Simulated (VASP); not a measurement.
# MoSeS in VASP: single point with HSE06

Aim: the single point of MoSeS with HSE06.

Program: VASP 6.6.1. These are calculated values, not measurements. Logs are shortened: lines on timing, memory, paths and dates and some standing lists are left out, and cuts for length are marked.

### Step 1. The cell of the first run

The cell holds a sheet with vacuum, 3 atoms: a = 3.237 Å, b = 3.237 Å, c = 19.213 Å, α = 90.00°, β = 90.00°, γ = 120.00°.

### Step 2. Single point, HSE06

File POSCAR:

```
MoSeS
1.0
    3.2367213047      0.0000000000      0.0000000000
   -1.6183606523      2.8030828748      0.0000000000
    0.0000000000      0.0000000000     19.2127683511
S Mo Se
1 1 1
Direct
    0.6666666667      0.3333333333      0.4163897599
    0.3333333333      0.6666666667      0.4956604750
    0.6666666667      0.3333333333      0.5836102401
```

File INCAR.step1:

```
SYSTEM = MoSeS
PREC     = Accurate       ! precision mode
ENCUT    = 400            ! plane-wave cutoff, eV
EDIFF    = 1E-5           ! SCF threshold, eV
ISMEAR   = 0              ! smearing method
SIGMA    = 0.03           ! smearing width, eV
LREAL    = .False.        ! projectors in reciprocal space
LASPH    = .True.         ! aspherical terms in the spheres
NELM     = 120            ! most SCF steps
ALGO     = Normal         ! electronic algorithm
ISIF     = 2              ! what is computed and relaxed
LWAVE    = .True.         ! write WAVECAR
LCHARG   = .False.        ! write CHGCAR
LDIPOL   = .True.       
IDIPOL   = 3            
DIPOL    = 0.5 0.5 0.499
GGA      = PE             ! functional
NBANDS   = 20             ! bands
GGA_COMPAT= .False.      
NELMDL   = -8
```

File INCAR.step2:

```
SYSTEM = MoSeS
PREC     = Accurate       ! precision mode
ENCUT    = 400            ! plane-wave cutoff, eV
EDIFF    = 1E-6           ! SCF threshold, eV
ISMEAR   = 0              ! smearing method
SIGMA    = 0.03           ! smearing width, eV
LREAL    = .False.        ! projectors in reciprocal space
LASPH    = .True.         ! aspherical terms in the spheres
NELM     = 120            ! most SCF steps
ALGO     = Normal         ! electronic algorithm
ISIF     = 2              ! what is computed and relaxed
LWAVE    = .False.        ! write WAVECAR
LCHARG   = .False.        ! write CHGCAR
LDIPOL   = .True.       
IDIPOL   = 3            
DIPOL    = 0.5 0.5 0.499
GGA      = PE             ! functional
LHFCALC  = .True.         ! exact exchange
HFSCREEN = 0.2079         ! screening, 1/A
PRECFOCK = Normal       
ISTART   = 1            
NBANDS   = 20             ! bands
GGA_COMPAT= .False.
```

File KPOINTS:

```
regular mesh
0
Gamma
  6 6 1
  0 0 0
```

Potentials or basis: VASP PAW PBE potentials, release 64 (S, Mo_sv, Se).

Command:

```sh
$ cat potpaw_PBE.64/S/POTCAR potpaw_PBE.64/Mo_sv/POTCAR potpaw_PBE.64/Se/POTCAR > POTCAR
$ cp INCAR.step1 INCAR
$ mpirun -np 1 vasp_std > vasp.out
$ cp INCAR.step2 INCAR
$ mpirun -np 1 vasp_std > vasp.out
```

OUTCAR:

```text
SYSTEM = MoSeS
   PREC = Accurate
   ENCUT = 400
   EDIFF = 1E-6
   ISMEAR = 0
   LREAL = .False.
   LASPH = .True.
   NELM = 120
   ISIF = 2
   GGA = PE
   LHFCALC = .True.
   HFSCREEN = 0.2079
   PRECFOCK = Normal
   ISTART = 1

 ion  position               nearest neighbor table
   1  0.667  0.333  0.416-   2 2.41   2 2.41   2 2.41
   2  0.333  0.667  0.496-   1 2.41   1 2.41   1 2.41   3 2.52   3 2.52   3 2.52
   3  0.667  0.333  0.584-   2 2.52   2 2.52   2 2.52

  LATTYP: Found a hexagonal cell.
 ALAT       =     3.2367213047
 C/A-ratio  =     5.9358735407

  Lattice vectors:

 A1 = (   3.2367213047,   0.0000000000,   0.0000000000)
 A2 = (  -1.6183606523,   2.8030828748,   0.0000000000)
 A3 = (   0.0000000000,   0.0000000000,  19.2127683511)

Analysis of symmetry for initial positions (statically):
=====================================================================
 Subroutine PRICEL returns:
 Original cell was already a primitive cell.

 Routine SETGRP: Setting up the symmetry group for a
 hexagonal supercell.

 Subroutine GETGRP returns: Found  6 space group operations
 (whereof  6 operations were pure point group operations)
 out of a pool of 24 trial point group operations.

The static configuration has the point symmetry C_3v.

Analysis of symmetry for dynamics (positions and initial velocities):
=====================================================================
 Subroutine PRICEL returns:
 Original cell was already a primitive cell.

 Routine SETGRP: Setting up the symmetry group for a
 hexagonal supercell.

 Subroutine GETGRP returns: Found  6 space group operations
 (whereof  6 operations were pure point group operations)
 out of a pool of 24 trial point group operations.

The dynamic configuration has the point symmetry C_3v.

 Subroutine INISYM returns: Found  6 space group operations
 (whereof  6 operations are pure point group operations),
 and found     1 'primitive' translations

----------------------------------------------------------------------------------------

                                     Primitive cell

  volume of cell :     174.3136

  direct lattice vectors                    reciprocal lattice vectors
     3.236721305  0.000000000  0.000000000     0.308954620  0.178375033  0.000000000
    -1.618360652  2.803082875  0.000000000     0.000000000  0.356750066  0.000000000
     0.000000000  0.000000000 19.212768351     0.000000000  0.000000000  0.052048720

  length of vectors
     3.236721305  3.236721305 19.212768351     0.356750066  0.356750066  0.052048720

  position of ions in fractional coordinates (direct lattice)
     0.666666667  0.333333333  0.416389760
     0.333333333  0.666666667  0.495660475
     0.666666667  0.333333333  0.583610240

  ion indices of the primitive-cell ions
   primitive index   ion index
                 1           1
                 2           2
                 3           3

----------------------------------------------------------------------------------------

 KPOINTS: regular mesh

Automatic generation of k-mesh.
 Grid dimensions read from file:
 generate k-points for:    6    6    1

 Generating k-lattice:

  Cartesian coordinates                     Fractional coordinates (reciprocal lattice)
     0.051492437  0.029729172  0.000000000     0.166666667 -0.000000000  0.000000000
     0.000000000  0.059458344  0.000000000     0.000000000  0.166666667  0.000000000
     0.000000000  0.000000000  0.052048720     0.000000000  0.000000000  1.000000000

  Length of vectors
     0.059458344  0.059458344  0.052048720

  Shift w.r.t. Gamma in fractional coordinates (k-lattice)
     0.000000000  0.000000000  0.000000000

 Subroutine IBZKPT returns following result:
 ===========================================

 Found      7 irreducible k-points:

 Following reciprocal coordinates:
            Coordinates               Weight
  0.000000  0.000000  0.000000      1.000000
  0.166667 -0.000000  0.000000      6.000000
  0.333333 -0.000000  0.000000      6.000000
  0.500000 -0.000000  0.000000      3.000000
  0.166667  0.166667  0.000000      6.000000
  0.333333  0.166667  0.000000     12.000000
  0.333333  0.333333  0.000000      2.000000
   k-points           NKPTS =      7   k-points in BZ     NKDIM =     36   number of bands    NBANDS=     20
   number of dos      NEDOS =    301   number of ions     NIONS =      3
   total plane-waves  NPLWV =  72576
   dimension x,y,z NGX =    24 NGY =   24 NGZ =  126
   dimension x,y,z NGXF=    48 NGYF=   48 NGZF=  252
   ions per type =               1   1   1
   NGX,Y,Z   is equivalent  to a cutoff of  12.33, 12.33, 10.90 a.u.
   NGXF,Y,Z  is equivalent  to a cutoff of  24.65, 24.65, 21.81 a.u.
 SYSTEM =  MoSeS
   PREC   = accura    normal or accurate (medium, high low for compatibility)
   ISTART =      1    job   : 0-new  1-cont  2-samecut
   ICHARG =      0    charge: 1-file 2-atom 10-const
   ISPIN  =      1    spin polarized calculation?
   LNONCOLLINEAR =      F non collinear calculations
   LSORBIT =      F    spin-orbit coupling
   LASPH  =      T    aspherical Exc in radial PAW
   ENCUT  =  400.0 eV  29.40 Ry    5.42 a.u.   5.28  5.28 31.33*2*pi/ulx,y,z
   NELM   =    120;   NELMIN=  2; NELMDL=  0     # of ELM steps
   EDIFF  = 0.1E-05   stopping-criterion for ELM
   LREAL  =      F    real-space projection
   EDIFFG = 0.1E-04   stopping-criterion for IOM
   NSW    =      0    number of steps for IOM
   IBRION =     -1    ionic relax: 0-MD 1-quasi-New 2-CG
   NFREE  =      0    steps in history (QN), initial steepest desc. (CG)
   ISIF   =      2    stress and relaxation
   ISYM   =      3    0-nonsym 1-usesym 2-fastsym
   POTIM  = 0.5000    time-step for ionic-motion
   TEBEG  =    0.0;   TEEND  =   0.0 temperature during run
   PSTRESS=    0.0 pullay stress
   NELECT =      26.0000    total number of electrons
   NUPDOWN=      -1.0000    fix difference up-down
   EMIN   =  10.00;   EMAX   =-10.00  energy-range for DOS
   EFERMI =   0.00;   METHOD = LEGACY
   ISMEAR =     0;   SIGMA  =   0.03  broadening in eV -4-tet -1-fermi 0-gaus
   EFERMI_NEDOS =   21; number of points for ismear=-14 and -15
   IALGO  =     38    algorithm
   IMIX   =      1    mixing-type and parameters
     AMIX     =   0.40;   BMIX     =  1.00
     AMIX_MAG =   1.60;   BMIX_MAG =  1.00
  volume/ion in A,a.u.               =      58.10       392.11
  Fermi-wavevector in a.u.,A,eV,Ry     =   0.868205  1.640669 10.255795  0.753780
  Thomas-Fermi vector in A             =   1.986850
   LORBIT       =      0    0 simple, 1 ext, 2 COOP (PROOUT), +10 PAW based schemes
   GGA     = PE    functional components
   LHFCALC =     T    Hartree Fock is set to
   PRECFOCK=normal    Normal, Fast or Accurate (Low or Medium for compatibility)
   ENCUT4O =  -1.0   cutoff for four orbital integrals eV
   NKREDX  =     1    reduce k-point grid by
   NKREDY  =     1    reduce k-point grid by
   NKREDZ  =     1    reduce k-point grid by
   AEXX    =    0.2500 exact exchange contribution
   HFSCREEN=    0.2079 screening length (either q_TF or 0.3 A-1)
   HFSCREENC=   0.2079 screening length for correlation (either q_TF or 0.3 A-1)
   ENCUTFOCK=  -1.0 apply spherical cutoff to Coloumb kernel
   IVDW    =     0    specifies the selected vdW correction
   LEPSILON=     F    determine dielectric tensor
   LRPA    =     F    only Hartree local field effects (RPA)
 non-spin polarized calculation
 Gauss-broadening in eV      SIGMA  =   0.03
  energy-cutoff  :      400.00
  volume of cell :      174.31
 maximum number of plane-waves:      3189
 NGX is ok and might be reduce to    24
  NGX = 16; NGY = 16; NGZ = 96

 number of electron      26.0000005 magnetization

 dipolmoment           0.000000      0.000000     -0.036410 electrons x Angstroem

 Free energy of the ion-electron system (eV)
  ---------------------------------------------------
  ext. energy  EPLUGINS =         0.00000000
  ---------------------------------------------------
  free energy    TOTEN  =       -25.06489251 eV

  energy without entropy =      -25.06489251  energy(sigma->0) =      -25.06489251

 E-fermi :  -1.8060     XC(G=0):  -3.3350

 val. band max:       -2.1071699561   @ k =   0.3333   0.3333   0.0000
 cond. band min:      -0.0591399970   @ k =   0.3333   0.3333   0.0000
 fundamental gap:      2.0480299591
 Fermi energy:        -1.8059693188

 k-point     1 :       0.0000    0.0000    0.0000
  band No.  band energies     occupation
      1     -66.9522      2.00000
      2     -39.6902      2.00000
      3     -39.4593      2.00000
      4     -39.4593      2.00000
      5     -17.8897      2.00000
      6     -16.4714      2.00000
[... 12 lines left out ...]
     19       4.1137      0.00000
     20       4.4249      0.00000

 k-point     2 :       0.1667   -0.0000    0.0000
  band No.  band energies     occupation
      1     -66.9430      2.00000
      2     -39.6709      2.00000
      3     -39.5586      2.00000
      4     -39.4824      2.00000
      5     -17.4612      2.00000
      6     -16.2738      2.00000
[... 12 lines left out ...]
     19       4.6549      0.00000
     20       5.0691      0.00000

 k-point     3 :       0.3333   -0.0000    0.0000
  band No.  band energies     occupation
      1     -66.9246      2.00000
      2     -39.7520      2.00000
      3     -39.6315      2.00000
      4     -39.5277      2.00000
      5     -16.4456      2.00000
      6     -15.8235      2.00000
[... 12 lines left out ...]
     19       5.9393      0.00000
     20       6.3648      0.00000

 k-point     4 :       0.5000   -0.0000    0.0000
  band No.  band energies     occupation
      1     -66.9153      2.00000
      2     -39.8469      2.00000
      3     -39.6116      2.00000
      4     -39.5504      2.00000
      5     -15.8007      2.00000
      6     -15.5605      2.00000
[... 12 lines left out ...]
     19       6.4733      0.00000
     20       6.6803      0.00000

 k-point     5 :       0.1667    0.1667    0.0000
  band No.  band energies     occupation
      1     -66.9292      2.00000
      2     -39.6859      2.00000
      3     -39.6415      2.00000
      4     -39.5350      2.00000
      5     -16.7297      2.00000
      6     -15.9421      2.00000
[... 12 lines left out ...]
     19       5.6310      0.00000
     20       6.0713      0.00000

 k-point     6 :       0.3333    0.1667    0.0000
  band No.  band energies     occupation
      1     -66.9153      2.00000
      2     -39.7977      2.00000
      3     -39.6119      2.00000
      4     -39.6003      2.00000
      5     -15.8284      2.00000
      6     -15.5487      2.00000
[... 12 lines left out ...]
     19       6.6736      0.00000
     20       7.2537      0.00000

 k-point     7 :       0.3333    0.3333    0.0000
  band No.  band energies     occupation
      1     -66.9107      2.00000
      2     -39.7426      2.00000
      3     -39.7149      2.00000
      4     -39.6022      2.00000
      5     -15.4950      2.00000
      6     -15.3865      2.00000
[... 12 lines left out ...]
     19       5.9718      0.00000
     20       8.1371      0.00000

------------------------ aborting loop because EDIFF is reached ----------------------------------------

 vacuum level on the upper side and lower side of the slab       (xc-potential included)        -0.352         0.351

  FORCE on cell =-STRESS in cart. coord.  units (eV):
  Direction    XX          YY          ZZ          XY          YZ          ZX
  --------------------------------------------------------------------------------------
  -------------------------------------------------------------------------------------
  Total       -1.0530646     -1.0530646     -1.0464622     -0.0000000     -0.0000000     -0.0000000
  in kB       -9.6790869     -9.6790869     -9.6184020     -0.0000000     -0.0000000     -0.0000000
  external PRESSURE =      -9.6588586 kB  Pullay stress =       0.0000000 kB

 VOLUME and BASIS-vectors are now :
 -----------------------------------------------------------------------------
  energy-cutoff  :      400.00
  volume of cell :      174.31
      direct lattice vectors                 reciprocal lattice vectors
     3.236721305  0.000000000  0.000000000     0.308954620  0.178375033  0.000000000
    -1.618360652  2.803082875  0.000000000     0.000000000  0.356750066  0.000000000
     0.000000000  0.000000000 19.212768351     0.000000000  0.000000000  0.052048720

 POSITION                                       TOTAL-FORCE (eV/Angst)
 -----------------------------------------------------------------------------------
      1.61836      0.93436      8.00000        -0.000000      0.000000      0.303287
     -0.00000      1.86872      9.52301        -0.000000     -0.000000     -0.032574
      1.61836      0.93436     11.21277         0.000000     -0.000000     -0.270713
 -----------------------------------------------------------------------------------
    total drift:                                0.000000      0.000000      0.000491

  FREE ENERGIE OF THE ION-ELECTRON SYSTEM (eV)
  ---------------------------------------------------
  free  energy   TOTEN  =       -25.0648925072 eV

  energy  without entropy=      -25.0648925072  energy(sigma->0) =      -25.06489251

 vacuum level on the upper side and lower side of the slab         3.569         4.297
```

Run time: 33 min. Hardware: 1 thread of Oxide Virtual Turin-like, shared host; peak memory 0.35 GiB.

What came out:

* Free energy: -25.0649 eV
* Largest force: 0.303 eV/Å
* Band gap on the k mesh: 2.05 eV

Forces on the atoms (eV/Å):
```
S    0.000  0.000  0.303
Mo   0.000  0.000 -0.033
Se   0.000  0.000 -0.271
```

Caveat: the PAW data sets were made with another functional, which shifts forces and pressure a little.
